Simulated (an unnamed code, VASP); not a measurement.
# NF3 in two plane-wave programs

One calculation is typed for both programs; each brings its own data sets and cutoff. How far apart do they land? The structure shown is the end of the VASP relaxation below.

Program: the unnamed code. Level of theory: plane waves, with VASP 6.6.1 beside it; single point at RPBE with D3(BJ). Results are calculated unless marked as measured.

## 1. The starting structure

The cell holds 4 atoms: 3 F and 1 N. Cell: a = 13.000 Å, b = 13.500 Å, c = 14.000 Å, α = 90.0°, β = 90.0°, γ = 90.0°. Vacuum lies along a, b and c.

Coordinates:

```xyz
4
Lattice="13.0000 0.0000 0.0000 0.0000 13.5000 0.0000 0.0000 0.0000 14.0000" Properties=species:S:1:pos:R:3
F     7.2837    5.9765    7.8688
F     5.7500    7.5565    7.8699
F     7.1028    7.3362    6.1475
N     6.3023    6.5589    7.0247
```

## 2. VASP: relaxation, RPBE with D3(BJ)

This run makes the geometry at which the two programs are then compared.

Lines of VASP's logs that name or quote its potential files are left out.

INCAR reads:

```
SYSTEM = NF3
PREC = Normal
ENCUT = 400
EDIFF = 1E-05
NELM = 120
ISMEAR = 0
SIGMA = 0.01
LREAL = Auto
ALGO = Fast
GGA = RP
IVDW = 12
LORBIT = 11
LWAVE = .FALSE.
LCHARG = .FALSE.
NCORE = 4
IBRION = 2
NSW = 40
ISIF = 2
EDIFFG = -0.03
POTIM = 0.4
ISYM = 0
```

POSCAR reads:

```
NF3
1.0
   13.0000000000      0.0000000000      0.0000000000
    0.0000000000     13.5000000000      0.0000000000
    0.0000000000      0.0000000000     14.0000000000
F N
3 1
Direct
    0.5580367300      0.4423888700      0.5604785600
    0.4419632700      0.5576111300      0.5605857100
    0.5443523600      0.5415509000      0.4394142900
    0.4894065500      0.4901609300      0.5045928600
```

KPOINTS reads:

```
Automatic mesh
0
Gamma
1 1 1
0 0 0
```

PAW data sets: F and N (PBE family, release 64).

Command:

```console
mpirun -np 4 vasp_gam
```

Numbers of over 12 decimals in the logs are rounded to 6 here.

The program printed:

```text
[banner, memory and clock lines left out]
running    4 mpi-ranks, on    1 nodes
 distrk:  each k-point on    4 cores,    1 groups
 distr:  one band on    4 cores,    1 groups

 POSCAR found type information on POSCAR F N
 POSCAR found :  2 types and       4 ions
|                                                                             |
|               ----> ADVICE to this user running VASP <----                  |
|                                                                             |
|     You have a (more or less) 'small supercell' and for smaller cells       |
|     it is recommended to use the reciprocal-space projection scheme!        |
|     The real-space optimization is not efficient for small cells and it     |
|     is also less accurate ...                                               |
|     Therefore, set LREAL=.FALSE. in the INCAR file.                         |
|                                                                             |

|                                                                             |
|               ----> ADVICE to this user running VASP <----                  |
|                                                                             |
|     You enforced a specific xc type in the INCAR file but a different       |
|     [... a line on the potential file left out ...]
|     I HOPE YOU KNOW WHAT YOU ARE DOING!                                     |
|                                                                             |

 LDA part: xc-table for (Slater+PW92), standard interpolation
 POSCAR, INCAR and KPOINTS ok, starting setup
 FFT: planning ... GRIDC
 FFT: planning ... GRID_SOFT
 FFT: planning ... GRID
 WAVECAR not read
 entering main loop
       N       E                     dE             d eps       ncg     rms          rms(c)
DAV:   1     0.265387361730E+03    0.26539E+03   -0.65773E+03    50   0.718E+02
DAV:   2     0.928972944686E+02   -0.17249E+03   -0.17202E+03    67   0.173E+02
DAV:   3    -0.296588914164E+01   -0.95863E+02   -0.95806E+02    51   0.919E+01
DAV:   4    -0.160708473533E+02   -0.13105E+02   -0.13104E+02    36   0.480E+01
DAV:   5    -0.162712517074E+02   -0.20040E+00   -0.20036E+00    52   0.646E+00    0.102E+01
RMM:   6    -0.146702223287E+02    0.16010E+01   -0.47427E+00    34   0.144E+01    0.518E+00
RMM:   7    -0.145292794483E+02    0.14094E+00   -0.79400E-01    34   0.651E+00    0.229E+00
RMM:   8    -0.145164153397E+02    0.12864E-01   -0.18366E-01    34   0.342E+00    0.356E-01
RMM:   9    -0.145172995755E+02   -0.88424E-03   -0.21958E-02    36   0.108E+00    0.172E-01
RMM:  10    -0.145180799446E+02   -0.78037E-03   -0.68672E-03    35   0.544E-01    0.989E-02
RMM:  11    -0.145180808315E+02   -0.88690E-06   -0.19374E-03    34   0.314E-01    0.429E-02
RMM:  12    -0.145182080364E+02   -0.12720E-03   -0.43195E-04    36   0.121E-01    0.124E-02
RMM:  13    -0.145182386602E+02   -0.30624E-04   -0.82637E-05    26   0.478E-02    0.776E-03
RMM:  14    -0.145183336583E+02   -0.94998E-04   -0.22107E-05    23   0.245E-02    0.341E-03
RMM:  15    -0.145183573251E+02   -0.23667E-04   -0.39060E-06    19   0.105E-02    0.338E-03
RMM:  16    -0.145184003529E+02   -0.43028E-04   -0.11476E-05    22   0.127E-02    0.139E-03
RMM:  17    -0.145184125791E+02   -0.12226E-04   -0.28429E-06    15   0.778E-03    0.858E-04
RMM:  18    -0.145184218105E+02   -0.92314E-05   -0.17487E-06    14   0.643E-03
   1 F= -.14691311E+02 E0= -.14691311E+02  d E =-.146913E+02
[...]
2 F= -.14453054E+02 E0= -.14453054E+02  d E =0.238257E+00
[...]
3 F= -.15065906E+02 E0= -.15065906E+02  d E =-.374595E+00
[...]
4 F= -.15065784E+02 E0= -.15065784E+02  d E =-.374473E+00
[...]
5 F= -.15068683E+02 E0= -.15068683E+02  d E =-.289902E-02
[...]
6 F= -.15068771E+02 E0= -.15068771E+02  d E =-.298639E-02
[...]
7 F= -.15068778E+02 E0= -.15068778E+02  d E =-.745867E-05
 trial-energy change:   -0.000007  1 .order    0.000017   -0.001026    0.001059
 step:   0.4544(harm=  0.4544)  dis= 0.00141  next Energy=   -15.069023 (dE=-0.253E-03)
 bond charge predicted
       N       E                     dE             d eps       ncg     rms          rms(c)
DAV:   1    -0.148983675111E+02   -0.37634E-03   -0.52445E-02    34   0.216E+00    0.816E-02
RMM:   2    -0.148983459587E+02    0.21552E-04   -0.94090E-04    34   0.285E-01    0.409E-02
RMM:   3    -0.148983605951E+02   -0.14636E-04   -0.96976E-05    33   0.928E-02    0.174E-02
RMM:   4    -0.148983729821E+02   -0.12387E-04   -0.20928E-05    23   0.392E-02    0.629E-03
RMM:   5    -0.148983748410E+02   -0.18588E-05   -0.28093E-06    21   0.142E-02
   8 F= -.15069055E+02 E0= -.15069055E+02  d E =-.284354E-03
 curvature:  -0.23 expect dE=-0.938E-06 dE for cont linesearch -0.956E-07
 trial: gam=-0.01619 g(F)=  0.411E-05 g(S)=  0.000E+00 ort = 0.216E-04 (trialstep = 0.830E+00)
 search vector abs. value=  0.370E-05
 reached required accuracy - stopping structural energy minimisation
```

OUTCAR, selected parts (step 2):

```text
ion  position               nearest neighbor table
   1  0.558  0.442  0.560-   4 1.35
   2  0.442  0.558  0.561-   4 1.35
   3  0.544  0.542  0.439-   4 1.35
   4  0.489  0.490  0.505-   2 1.35   1 1.35   3 1.35

 Found      1 irreducible k-points:

   k-points           NKPTS =      1   k-points in BZ     NKDIM =      1   number of bands    NBANDS=     17

   dimension x,y,z NGX =    64 NGY =   70 NGZ =   70
   dimension x,y,z NGXF=   128 NGYF=  140 NGZF=  140

   ENCUT  =  400.0 eV  29.40 Ry    5.42 a.u.  21.20 22.02 22.83*2*pi/ulx,y,z

   NELECT =      26.0000    total number of electrons

 k-points in reciprocal lattice and weights: Automatic mesh
   0.00000000  0.00000000  0.00000000       1.000

 Edisp (eV)   -0.17078

 average (electrostatic) potential at core
       1 -87.5934       2 -87.5941       3 -87.5934       4 -80.2575

 E-fermi :  -8.7052

 k-point     1 :       0.0000    0.0000    0.0000
  band No.  band energies     occupation
    ...
      9     -11.5366      2.00000
     10     -10.5255      2.00000
     11     -10.5240      2.00000
     12     -10.1281      2.00000
     13      -8.8061      2.00000
     14      -2.3160      0.00000
     15      -1.9687      0.00000
     16      -1.9652      0.00000
     17      -0.2829      0.00000

 Edisp (eV)   -0.17068

  Total      -3.76835    -3.81612    -3.65873    -0.21332    -0.14952    -0.14998
  in kB      -2.45729    -2.48844    -2.38581    -0.13910    -0.09750    -0.09780
  external pressure =       -2.44 kB  Pullay stress =        0.00 kB

  energy-cutoff  :      400.00
  volume of cell :     2457.00
      direct lattice vectors                 reciprocal lattice vectors
    13.000000000  0.000000000  0.000000000     0.076923077  0.000000000  0.000000000
     0.000000000 13.500000000  0.000000000     0.000000000  0.074074074  0.000000000
     0.000000000  0.000000000 14.000000000     0.000000000  0.000000000  0.071428571

 POSITION                                       TOTAL-FORCE (eV/Angst)
 -----------------------------------------------------------------------------------
      7.28373      5.97652      7.86880         0.002183      0.002314      0.001110
      5.74998      7.55651      7.86994        -0.006769     -0.002972     -0.004467
      7.10283      7.33619      6.14755         0.001078      0.000555      0.002403
      6.30232      6.55889      7.02471         0.003507      0.000103      0.000953
 -----------------------------------------------------------------------------------
    total drift:                                0.006096     -0.002253     -0.009745

  FREE ENERGIE OF THE ION-ELECTRON SYSTEM (eV)
  ---------------------------------------------------
  free  energy   TOTEN  =       -15.0690552016 eV

  energy  without entropy=      -15.0690552016  energy(sigma->0) =      -15.06905520

 reached required accuracy - stopping structural energy minimisation

 total charge
# of ion       s       p       d       tot
------------------------------------------
    1        1.802   4.273   0.000   6.075
    2        1.802   4.273   0.000   6.075
    3        1.802   4.273   0.000   6.075
    4        1.370   2.010   0.000   3.380
--------------------------------------------------
tot          6.777  14.829   0.000  21.606
```

CONTCAR:

```
NF3
   1.00000000000000
    13.0000000000000000    0.0000000000000000    0.0000000000000000
     0.0000000000000000   13.5000000000000000    0.0000000000000000
     0.0000000000000000    0.0000000000000000   14.0000000000000000
  F               N
     3     1
Direct
     0.5602869248114787    0.4427048801511284    0.5620570099000439
     0.4423065100037373    0.5597411762917976    0.5621389071857629
     0.5463718596613033    0.5434217965498822    0.4391106478531857
     0.4847936155234768    0.4858439770071906    0.5017648550610098
```

## 3. The unnamed code: single point, RPBE with D3(BJ)

The unnamed code runs on its default PAW (the set named soft_2) files.

The same cell, functional, mesh and smearing now go to the unnamed code, which takes its cutoff from its data sets.

input.yaml reads:

```yaml
crystal:
  lattice:
    - [13.0, 0.0, 0.0]
    - [0.0, 13.5, 0.0]
    - [0.0, 0.0, 14.0]
  atoms:
    - { symbol: F, position: [0.56028692, 0.44270488, 0.56205701] }
    - { symbol: F, position: [0.44230651, 0.55974118, 0.56213891] }
    - { symbol: F, position: [0.54637186, 0.5434218, 0.43911065] }
    - { symbol: "N", position: [0.48479362, 0.48584398, 0.50176486] }
hamiltonian:
  xc: rpbe
  pseudopotentials: { kind: paw }
  dispersion: d3bj
kpoints:
  mp_grid: { grid: [1, 1, 1] }
scf:
  occupations: { method: gaussian, width: 0.01 }
  n_extra_bands: 5
output:
  forces: true
  eigenvalues: true
```

Command:

```console
dft run input.yaml --threads 4 --pin off --max-ram 9216MiB --backend cpu --events-out ev --progress --plain --runs-dir out
```

The program printed:

```text
scf.n_extra_bands = 5 over 13 filled bands (N_el = 26.0): the run solves 18 bands
Engine: dft, x86_64-unknown-linux-gnu
Pseudopotentials: kind: paw
Pseudopotential: F, paw, valence charge 7, recommended cutoff 420 eV (normal), F.paw
Pseudopotential: N, paw, valence charge 5, recommended cutoff 420 eV (normal), N.paw
Functional definition: RPBE
  parameter kappa = 0.804
  parameter beta = 0.066725
  exchange = rpbe_x(kappa = kappa, mu = beta*pi^2/3)
  correlation = pbe_c(beta = beta)
Crystal: 4 atoms, lattice volume = 2457.000 Å³
Basis set: ecut = 420 eV, 48037 PW (Γ), exchange–correlation on 180×192×192 points (8 copies of the dense FFT grid, shifted against one another)
Bands: 18, of which v1, the nominal top of the filled ones, is band 13 counted from 1 (12 counted from 0)
Symmetry: 1 space group operations
Space group: P1 (ITA 1), of the structure as read, at distance tolerance 1.3e-4 Å
k-points: 1
Non-local potential: F, projectors of the file, l = 0: 2, l = 1: 2, l = 2: 1
Non-local potential: N, projectors of the file, l = 0: 2, l = 1: 2, l = 2: 1
PAW form: soft (Blöchl's): semilocal exchange-correlation on the pseudo side does not see the compensation charge
PAW frozen core: F, regenerated for the run's functional, and the local potential with it (the file was generated under x = pbe(κ = 0.804, μ = 0.219515), c = pbe(β = 0.066725))
PAW frozen core: N, regenerated for the run's functional, and the local potential with it (the file was generated under x = pbe(κ = 0.804, μ = 0.219515), c = pbe(β = 0.066725))
PAW one-centre angular grid: F, 110 points (default); XC on 64 Gauss nodes
PAW one-centre angular grid: N, 110 points (default); XC on 64 Gauss nodes
Initial density: superposition of atomic densities (neutral atoms: chi_scale 0, normalization atom), corrected by the library's trained network
Initial wavefunctions: pseudopotential atomic-orbital guess
Functional: x = rpbe, c = pbe(β = 0.066725)
SCF iter   1: F=—  HF=-2810.982593 eV  |F-HF|=—  |Δ(HF+E_count)|=         —  Δρ=1.11e-3  dr2=1.72e-2  ethr=1.77e-3  ⟨swp⟩=7.0  Hψ=103  notcnv=0
preconditioner: auto → Resta (q_TF=auto, 1.278 Å⁻¹)  ε∞=1.1  [insulator: Δε(μ)=6.682 eV  Ē_g=11.647 eV  σ=0.010 eV  W_gap=1.00  n_scr=80 (ndim 8)  ℏωp=3.4 eV  f_vac=0.954  D(μ)=0.00/eV (n_scr^D=0)  ε∞_Penn≈1.1  vacuum switching on, ρ_ref=9.8e-3 e/Å³]
SCF iter   2: F=—  HF=-2810.988077 eV  |F-HF|=—  |Δ(HF+E_count)|=   5.48e-3  Δρ=7.55e-4  dr2=8.30e-3  ethr=6.61e-5  ⟨swp⟩=4.0  Hψ=45  notcnv=0  defer=1
SCF iter   3: F=—  HF=-2810.989556 eV  |F-HF|=—  |Δ(HF+E_count)|=   1.48e-3  Δρ=3.18e-4  dr2=1.62e-3  ethr=3.19e-5  ⟨swp⟩=4.0  Hψ=34  notcnv=0  defer=1
SCF iter   4: F=—  HF=-2810.991553 eV  |F-HF|=—  |Δ(HF+E_count)|=   2.00e-3  Δρ=1.32e-4  dr2=2.59e-4  ethr=6.21e-6  ⟨swp⟩=6.0  Hψ=34  notcnv=0  defer=1
SCF iter   5: F=—  HF=-2810.992452 eV  |F-HF|=—  |Δ(HF+E_count)|=   8.98e-4  Δρ=3.24e-5  dr2=1.42e-5  ethr=9.96e-7  ⟨swp⟩=5.0  Hψ=31  notcnv=0  defer=1
SCF iter   6: F=—  HF=-2810.992726 eV  |F-HF|=—  |Δ(HF+E_count)|=   2.74e-4  Δρ=3.82e-6  dr2=1.39e-7  ethr=5.46e-8  ⟨swp⟩=4.0  Hψ=33  notcnv=0  defer=1
SCF iter   7: F=-2810.992732 eV  HF=-2810.992732 eV  |F-HF|=7.80e-8  |Δ(HF+E_count)|=   5.88e-6  Δρ=9.90e-7  dr2=1.53e-8  ethr=3.85e-10  ⟨swp⟩=17.0  Hψ=111  notcnv=0
SCF 1 converged in 7 iterations: F = -2810.992732 eV  dr2 = 1.53e-8
  greatest PAW one-centre occupation: 0.940 electrons in one spin orbital (limit 2), on the F atom at site 1 (counted from 0), in its partial waves of l = 0
SCF converged after 7 iterations
Free energy (F): -2810.992732 eV
Harris-Foulkes:  -2810.992732 eV  (|F-HF|=7.80e-8)
Internal energy: -2810.992732 eV  (E = F + TS)
E sigma→0 (E₀):  -2810.992732 eV
Fermi energy:    -5.436919 eV
--- Per-component energies (eV) ---
  E_band       = -446.888420
  E_kinetic    = 734.742372
  E_local      = -6736.853521  (includes V_loc(G=0)·N_el)
  E_nonlocal   = 261.856912
  E_hartree    = 2940.313276
  E_xc         = -296.597655
  E_vxc        = -377.676734  (∫ρ·V_xc dr)
  E_paw        = -730.066050  (= ΣΔE_a)
  E_vpaw       = -209.590809  (= ΣTr[D̂ρ^β])
  E_aug_tail   = 0.006213  (compensation charges beyond the density's cutoff)
  E_ewald      = 1015.863118
  E_disp       = -0.170679  (pairwise vdW)
  E_core_change = -0.086718  (= ΣΔE_core)
  E_smearing   = -0.000000  (= −TS)
  E_closure    = -0.000000  (closes the sum)
  Σ components = -2810.992732   (vs F -2810.992732, Δ=0.00e0)
--- Forces (eV/Å), atoms counted from 1 ---
  atom   1  F     -0.20911750     0.13240202    -0.17381535
  atom   2  F      0.12738651    -0.21173766    -0.17526327
  atom   3  F     -0.16764395    -0.16019683     0.18939391
  atom   4  N      0.24938919     0.23960449     0.15962460
  max |Σ_I F_I| component: 7.20e-5 eV/Å
--- Band table (eV) ---
  k-point 0: bands = [... 9 lower, -10.4518, -10.4505, -10.0656, -8.7275, -2.1464, -1.8083, -1.8052, -0.2255, ... 1 higher]
```

It took 4.2 s on 4 threads of AMD EPYC 7R43, shared host; peak memory 1.2 GiB.

## 4. Differences

Known differences besides the PAW data sets themselves: the cutoff is 420 eV in the unnamed code and 400 eV in VASP (PREC = Normal, projectors in real space); the unnamed code makes its cores anew for this functional, VASP keeps those of its PBE data sets; VASP leaves aspherical gradient terms in its spheres out (LASPH is not set), the unnamed code keeps them. Total energies have different zeros and are not compared.

The two programs side by side:

| quantity | unnamed code | VASP | difference |
| --- | --- | --- | --- |
| gap on the k mesh (eV) | 6.581 | 6.490 | +0.091 |

At this near-relaxed geometry the largest component of a force difference is 246 meV/Å.

## 5. What moves the difference

The difference is large enough to ask for its cause, so further runs change the set-up of one program at a time, as the table lists.

| run | r.m.s. force difference (meV/Å) |
| --- | --- |
| as above | 186 |
| unnamed code's larger PAW set (cutoff 1300 eV) | 198 |
| norm-conserving potentials (cutoff 1320 eV) | 151 |

Wall times of the further runs, in the table's order: the unnamed code 22 s and the unnamed code 18 s, on 4 threads of AMD EPYC 7R43 (Zen 3), shared host.

## 6. Summary of results

```
r.m.s. force difference (single point, RPBE with D3(BJ))         : 186 meV/Å
difference in gap on the k mesh (single point, RPBE with D3(BJ)) : 0.091 eV
```

What this shows: The r.m.s. force difference is 186 meV/Å (single point, RPBE with D3(BJ)), beyond the 12 meV/Å picked in this series as the mark of a large difference. Also far apart in the single point, RPBE with D3(BJ) pair: the difference in gap on the k mesh, 0.091 eV. For single point, RPBE with D3(BJ): no further run halves the r.m.s. force difference; only the unnamed code's side was varied, and the unnamed code's runs with other potentials lie closer to each other than to VASP, which for this quantity points to VASP's side; this was not tested here. Differences of this kind measure data sets and numerical settings, not the functional's error against experiment.

[Lines on the potential files, build, host, timing and source positions are cut from VASP's logs without a mark.]

[Logs are printed without paths, hosts, clocks, repeated set-up lines and the standing remarks that a program may print on its own settings, such as how far it seeks lower states.]

[Hosts, paths, dates, database ids (printed as entryN), source tags and the programs' standing remarks are cut or masked in the printed files.]
